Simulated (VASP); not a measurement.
Level of theory: LDA (Ceperley-Alder, Perdew-Zunger), VASP's LDA PAW potentials (set 64) (plane waves; VASP).

VASP input:

**INCAR**
```
# general
SYSTEM  = Li atom
PREC    = Normal
ENCUT   = 520
LREAL   = .False.
LASPH   = .True.
ISYM    = 0

# electronic loop
EDIFF   = 1E-6
NELM    = 100
ALGO    = Normal

# smearing
ISMEAR  = 0
SIGMA   = 0.01

# spin
ISPIN   = 2
MAGMOM  = 1
NUPDOWN = 1

# output
LWAVE   = .True.
LCHARG  = .False.
LORBIT  = 10
```

### KPOINTS
```
Automatic mesh
0
Gamma
1 1 1
0 0 0
```

**POSCAR**
```
Li atom
1.0
 12.0000000000   0.0000000000   0.0000000000
  0.0000000000  12.5000000000   0.0000000000
  0.0000000000   0.0000000000  13.0000000000
Li
1
direct
  0.0000000000   0.0000000000   0.0000000000
```

POTCAR, in this order: Li_sv (LDA.64 set). Program: vasp_gam.

The resulting files:

**OUTCAR**
```
 ion  position               nearest neighbor table
   1  0.000  0.000  0.000-
 Subroutine IBZKPT returns following result:
 Found      1 irreducible k-points:

 Following reciprocal coordinates:
            Coordinates               Weight
  0.000000  0.000000  0.000000      1.000000
   k-points           NKPTS =      1   k-points in BZ     NKDIM =      1   number of bands    NBANDS=      6
   number of dos      NEDOS =    301   number of ions     NIONS =      1
   total plane-waves  NPLWV = 392000
   dimension x,y,z NGX =    70 NGY =   70 NGZ =   80
   dimension x,y,z NGXF=   140 NGYF=  140 NGZF=  160
   ions per type =               1
   PREC   = normal    normal or accurate (medium, high low for compatibility)
   ISTART =      0    job   : 0-new  1-cont  2-samecut
   ICHARG =      2    charge: 1-file 2-atom 10-const
   ISPIN  =      2    spin polarized calculation?
   LNONCOLLINEAR =      F non collinear calculations
   LSORBIT =      F    spin-orbit coupling
   INIWAV =      1    electr: 0-lowe 1-rand  2-diag
   ENCUT  =  520.0 eV  38.22 Ry    6.18 a.u.  22.31 23.24 24.17*2*pi/ulx,y,z
   NELM   =    100;   NELMIN=  2; NELMDL= -5     # of ELM steps
   EDIFF  = 0.1E-05   stopping-criterion for ELM
   LREAL  =      F    real-space projection
   NLSPLINE    = F    spline interpolate recip. space projectors
   LMAXMIX     =    2 max onsite mixed and CHGCAR
   VOSKOWN=      0    Vosko Wilk Nusair interpolation
   EDIFFG = 0.1E-04   stopping-criterion for IOM
   NSW    =      0    number of steps for IOM
   NBLOCK =      1;   KBLOCK =      1    inner block; outer block
   IBRION =     -1    ionic relax: 0-MD 1-quasi-New 2-CG
   NFREE  =      0    steps in history (QN), initial steepest desc. (CG)
   ISIF   =      2    stress and relaxation
   ISYM   =      0    0-nonsym 1-usesym 2-fastsym
   TEIN   =    0.0    initial temperature
   TEBEG  =    0.0;   TEEND  =   0.0 temperature during run
   SMASS  =  -3.00    Nose mass-parameter (am)
   PSTRESS=    0.0 pullay stress
   NELECT =       3.0000    total number of electrons
...
```

File OSZICAR:
```
       N       E                     dE             d eps       ncg     rms          rms(c)
DAV:   1     0.579005851295E+01    0.57901E+01   -0.78737E+02    24   0.271E+02
DAV:   2     0.138861680181E+01   -0.44014E+01   -0.44014E+01    48   0.511E+01
DAV:   3     0.777034065668E+00   -0.61158E+00   -0.61158E+00    30   0.159E+01
DAV:   4     0.609379522579E+00   -0.16765E+00   -0.16765E+00    42   0.817E+00
DAV:   5     0.607530913846E+00   -0.18486E-02   -0.18486E-02    24   0.112E+00    0.800E+00
DAV:   6     0.346989766988E+00   -0.26054E+00   -0.60772E-01    24   0.471E+00    0.354E+00
DAV:   7    -0.155427255958E+00   -0.50242E+00   -0.91311E-02    24   0.224E+00    0.180E-01
DAV:   8    -0.207624779762E+00   -0.52198E-01   -0.12071E-02    24   0.888E-01    0.680E-02
DAV:   9    -0.221094016921E+00   -0.13469E-01   -0.72991E-04    30   0.199E-01    0.293E-02
DAV:  10    -0.229044186934E+00   -0.79502E-02   -0.77569E-05    30   0.560E-02    0.142E-02
DAV:  11    -0.233355337186E+00   -0.43112E-02   -0.36371E-05    36   0.303E-02    0.111E-02
DAV:  12    -0.234143513715E+00   -0.78818E-03   -0.12385E-05    30   0.137E-02    0.654E-03
DAV:  13    -0.234479704089E+00   -0.33619E-03   -0.96764E-06    30   0.106E-02    0.333E-03
DAV:  14    -0.235008306000E+00   -0.52860E-03   -0.16952E-06    30   0.388E-03    0.240E-03
DAV:  15    -0.235372332041E+00   -0.36403E-03   -0.53170E-06    24   0.442E-03    0.138E-03
DAV:  16    -0.235394339982E+00   -0.22008E-04   -0.55485E-06    24   0.438E-03    0.857E-04
DAV:  17    -0.235462500755E+00   -0.68161E-04   -0.86882E-07    30   0.195E-03    0.850E-04
DAV:  18    -0.235512336741E+00   -0.49836E-04   -0.67490E-07    30   0.165E-03    0.587E-04
DAV:  19    -0.235591242332E+00   -0.78906E-04   -0.43500E-07    36   0.133E-03    0.254E-04
DAV:  20    -0.235617639477E+00   -0.26397E-04   -0.90807E-08    30   0.524E-04    0.161E-04
DAV:  21    -0.235621158487E+00   -0.35190E-05   -0.10791E-07    36   0.517E-04    0.144E-04
DAV:  22    -0.235621607209E+00   -0.44872E-06   -0.98344E-08    36   0.514E-04
   1 F= -.23562161E+00 E0= -.23562161E+00  d E =-.658058E-22  mag=     1.0000
```

File OUTCAR:
```
------------------------ aborting loop because EDIFF is reached ----------------------------------------
  FORCE on cell =-STRESS in cart. coord.  units (eV):
  Direction    XX          YY          ZZ          XY          YZ          ZX
  --------------------------------------------------------------------------------------
  Total       -0.0327050     -0.0293571     -0.0266687      0.0000003     -0.0000002      0.0000001
  in kB       -0.0268714     -0.0241207     -0.0219118      0.0000002     -0.0000001      0.0000000
  external PRESSURE =      -0.0243013 kB  Pullay stress =       0.0000000 kB
  volume of cell :     1950.00
      direct lattice vectors                 reciprocal lattice vectors
    12.000000000  0.000000000  0.000000000     0.083333333  0.000000000  0.000000000
     0.000000000 12.500000000  0.000000000     0.000000000  0.080000000  0.000000000
     0.000000000  0.000000000 13.000000000     0.000000000  0.000000000  0.076923077
 POSITION                                       TOTAL-FORCE (eV/Angst)
 -----------------------------------------------------------------------------------
      0.00000      0.00000      0.00000        -0.000001      0.000005     -0.000001
 -----------------------------------------------------------------------------------
    total drift:                               -0.000001      0.000005     -0.000001
  FREE ENERGIE OF THE ION-ELECTRON SYSTEM (eV)
  ---------------------------------------------------
  free  energy   TOTEN  =        -0.2356216072 eV

  energy  without entropy=       -0.2356216072  energy(sigma->0) =       -0.23562161

 total charge

# of ion       s       p       d       tot
------------------------------------------
    1        2.036   0.000   0.000   2.036

 magnetization (x)

# of ion       s       p       d       tot
------------------------------------------
    1        0.057   0.000   0.000   0.057
```
(Selected blocks of OUTCAR.)

The atom is in its ground configuration, 1s² 2s¹, with one unpaired electron.

The cell is a free atom in a box.
